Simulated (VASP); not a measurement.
Method: PBEsol GGA, VASP's PBE PAW potentials (set 64) (plane waves; VASP).

The input files of a VASP run:

### KPOINTS
```
Regular mesh
0
gamma
 6 6 6
0 0 0
```

### POSCAR
```
AgNO3
1.0
  2.5477508425   1.4709446444   5.6097110454
 -2.5477508425   1.4709446444   5.6097110454
  0.0000000000  -2.9418892888   5.6097110454
Ag N O
2 2 6
direct
  0.9795856794   0.9795856794   0.9795856794
  0.4795856794   0.4795856794   0.4795856794
  0.2268608435   0.2268608435   0.2268608435
  0.7268608435   0.7268608435   0.7268608435
  0.7190409390   0.9785766271   0.4827989108
  0.4827989108   0.7190409390   0.9785766271
  0.9785766271   0.4827989108   0.7190409390
  0.9827989108   0.4785766271   0.2190409390
  0.4785766271   0.2190409390   0.9827989108
  0.2190409390   0.9827989108   0.4785766271
```

**INCAR**
```
! general
SYSTEM  =AgNO3
PREC    =Accurate
ENCUT   =520
LREAL   =F
LASPH   =T

! electronic loop
EDIFF   =1E-7
NELM    =100
ALGO    =Normal
LMAXMIX =4

! smearing
ISMEAR  =0
SIGMA   =0.01

! functional
GGA     =PS

! ions
ISIF    =2

! output
LWAVE   =F
LCHARG  =F

! other
LCALCPOL=T
DIPOL   =0.123 0.137 0.151
```

POTCAR, in this order: Ag N O (PBE.64 set). Program: vasp_std.

The resulting files:

OUTCAR:
```
 ion  position               nearest neighbor table
   1  0.980  0.980  0.980-   6 2.40   7 2.40   5 2.40   9 2.41   8 2.41  10 2.41
   2  0.480  0.480  0.480-  10 2.40   8 2.40   9 2.40   5 2.41   7 2.41   6 2.41
   3  0.227  0.227  0.227-   8 1.26   9 1.26  10 1.26
   4  0.727  0.727  0.727-   7 1.26   5 1.26   6 1.26
   5  0.719  0.979  0.483-   4 1.26   1 2.40   2 2.41
   6  0.483  0.719  0.979-   4 1.26   1 2.40   2 2.41
   7  0.979  0.483  0.719-   4 1.26   1 2.40   2 2.41
   8  0.983  0.479  0.219-   3 1.26   2 2.40   1 2.41
   9  0.479  0.219  0.983-   3 1.26   2 2.40   1 2.41
  10  0.219  0.983  0.479-   3 1.26   2 2.40   1 2.41
  LATTYP: Found a trigonal (rhomboedric) cell.
 ALAT       =     6.3343168941
 COS(alpha) =     0.6764478171
 Subroutine PRICEL returns:
 Original cell was already a primitive cell.
 Subroutine GETGRP returns: Found  6 space group operations
The static configuration has the point symmetry C_3 .
 The point group associated with its full space group is C_3v.
The dynamic configuration has the point symmetry C_3 .
 Subroutine INISYM returns: Found  6 space group operations
 Subroutine IBZKPT returns following result:
 Found     32 irreducible k-points:

 Following reciprocal coordinates:
...
```

**OSZICAR**
```
       N       E                     dE             d eps       ncg     rms          rms(c)
DAV:   1     0.534289112944E+03    0.53429E+03   -0.37196E+04  2560   0.164E+03
DAV:   2    -0.233097132496E+02   -0.55760E+03   -0.54411E+03  2976   0.388E+02
DAV:   3    -0.619742322739E+02   -0.38665E+02   -0.38270E+02  3000   0.111E+02
DAV:   4    -0.626019346126E+02   -0.62770E+00   -0.62585E+00  3168   0.145E+01
DAV:   5    -0.626189788155E+02   -0.17044E-01   -0.17040E-01  3168   0.219E+00    0.175E+01
DAV:   6    -0.581183945925E+02    0.45006E+01   -0.20502E+01  3136   0.274E+01    0.896E+00
DAV:   7    -0.580255086664E+02    0.92886E-01   -0.20010E+00  2880   0.882E+00    0.587E+00
DAV:   8    -0.579777143643E+02    0.47794E-01   -0.47733E-01  3160   0.420E+00    0.120E+00
DAV:   9    -0.579611898748E+02    0.16524E-01   -0.83076E-02  3160   0.213E+00    0.381E-01
DAV:  10    -0.579626598572E+02   -0.14700E-02   -0.10993E-02  3072   0.659E-01    0.104E-01
DAV:  11    -0.579627155114E+02   -0.55654E-04   -0.53139E-04  3088   0.141E-01    0.367E-02
DAV:  12    -0.579627584158E+02   -0.42904E-04   -0.75867E-05  3072   0.538E-02    0.128E-02
DAV:  13    -0.579627718519E+02   -0.13436E-04   -0.11612E-05  3072   0.207E-02    0.376E-03
DAV:  14    -0.579627727193E+02   -0.86737E-06   -0.11833E-06  3072   0.617E-03    0.175E-03
DAV:  15    -0.579627728788E+02   -0.15952E-06   -0.29868E-07  2560   0.299E-03    0.274E-04
DAV:  16    -0.579627728858E+02   -0.70004E-08   -0.30238E-08  2024   0.979E-04
   1 F= -.57962773E+02 E0= -.57962773E+02  d E =-.220118E-63
```

### OUTCAR
```
------------------------ aborting loop because EDIFF is reached ----------------------------------------
  FORCE on cell =-STRESS in cart. coord.  units (eV):
  Direction    XX          YY          ZZ          XY          YZ          ZX
  --------------------------------------------------------------------------------------
  Total        1.2488934      1.2488934      0.1947299      0.0000000      0.0000000      0.0000000
  in kB       15.8632042     15.8632044      2.4734214      0.0000000      0.0000000      0.0000000
  external PRESSURE =      11.3999433 kB  Pullay stress =       0.0000000 kB
  volume of cell :      126.14
      direct lattice vectors                 reciprocal lattice vectors
     2.547750843  1.470944644  5.609711045     0.196251530  0.113305873  0.059420767
    -2.547750843  1.470944644  5.609711045    -0.196251530  0.113305873  0.059420767
     0.000000000 -2.941889289  5.609711045     0.000000000 -0.226611745  0.059420767
 POSITION                                       TOTAL-FORCE (eV/Angst)
 -----------------------------------------------------------------------------------
      0.00000      0.00000     16.48558         0.000000     -0.000000     -0.003314
      0.00000      0.00000      8.07101         0.000000     -0.000000     -0.003314
      0.00000      0.00000      3.81787         0.000000      0.000000      0.005681
      0.00000      0.00000     12.23244         0.000000      0.000000      0.005681
     -0.66123      1.07676     12.23151        -0.154571      0.246209     -0.000789
     -0.60189     -1.11102     12.23151        -0.135938     -0.256967     -0.000789
      1.26312      0.03426     12.23151         0.290509      0.010758     -0.000789
      1.28463      1.50521      9.42665        -0.290509      0.010758     -0.000789
      0.66123     -1.86513      9.42665         0.154571      0.246209     -0.000789
     -1.94587      0.35992      9.42665         0.135938     -0.256967     -0.000789
 -----------------------------------------------------------------------------------
    total drift:                               -0.000000      0.000000     -0.001471
  FREE ENERGIE OF THE ION-ELECTRON SYSTEM (eV)
  ---------------------------------------------------
  free  energy   TOTEN  =       -57.9627728858 eV

  energy  without entropy=      -57.9627728858  energy(sigma->0) =      -57.96277289

            Ionic dipole moment: p[ion]=(     2.42546     4.20102    11.25013 ) |e| Angst

 Total electronic dipole moment: p[elc]=(    -0.00000     0.00000     8.78441 ) |e| Angst
```
(Selected blocks of OUTCAR.)

File OUTCAR:
```
 val. band max:        2.3451823943   @ k =   0.5000   0.5000  -0.0000

 cond. band min:       3.8797586493   @ k =   0.3333   0.3333   0.3333


 Fermi energy:         2.4622816039

 k-point     1 :       0.0000    0.0000    0.0000
  band No.  band energies     occupation
      1     -24.4338      2.00000
      2     -24.3455      2.00000
      3     -18.9494      2.00000
      4     -18.9494      2.00000
      5     -18.8781      2.00000
      6     -18.8781      2.00000
      7      -8.9022      2.00000
      8      -8.5053      2.00000
      9      -6.9866      2.00000
     10      -6.3562      2.00000
     11      -6.3562      2.00000
     12      -6.2457      2.00000
     13      -6.2457      2.00000
     14      -6.1621      2.00000
     15      -2.0777      2.00000
     16      -2.0777      2.00000
     17      -1.3129      2.00000
     18      -1.3129      2.00000
     19      -1.1500      2.00000
     20      -1.1500      2.00000
     21      -0.3561      2.00000
     22      -0.2214      2.00000
     23      -0.2214      2.00000
     24       0.4487      2.00000
     25       0.5691      2.00000
     26       0.5849      2.00000
     27       0.5849      2.00000
     28       0.7148      2.00000
     29       0.7218      2.00000
     30       0.7218      2.00000
     31       1.3065      2.00000
     32       1.3065      2.00000
     33       2.2407      2.00000
     34       2.2407      2.00000
     35       3.8898      0.00000
     36       4.6925      0.00000
     37       4.7760      0.00000
     38       8.8338      0.00000
     39       9.7582      0.00000
     40      10.8646      0.00000

 k-point     2 :       0.1667    0.0000   -0.0000
  band No.  band energies     occupation
      1     -24.4244      2.00000
      2     -24.3491      2.00000
      3     -18.9513      2.00000
      4     -18.9470      2.00000
      5     -18.8965      2.00000
      6     -18.8862      2.00000
      7      -8.7920      2.00000
      8      -8.4847      2.00000
...
```

The structure comes from a computed database's AgNO3 entry (R3c); how it stands against other phases isn't given here. The atoms aren't at rest here: this is a point on a path from the polar structure to a centrosymmetric one, 0.7 of the way along, so forces and stress remain and the dipole moments and gap aren't those of the relaxed crystal.
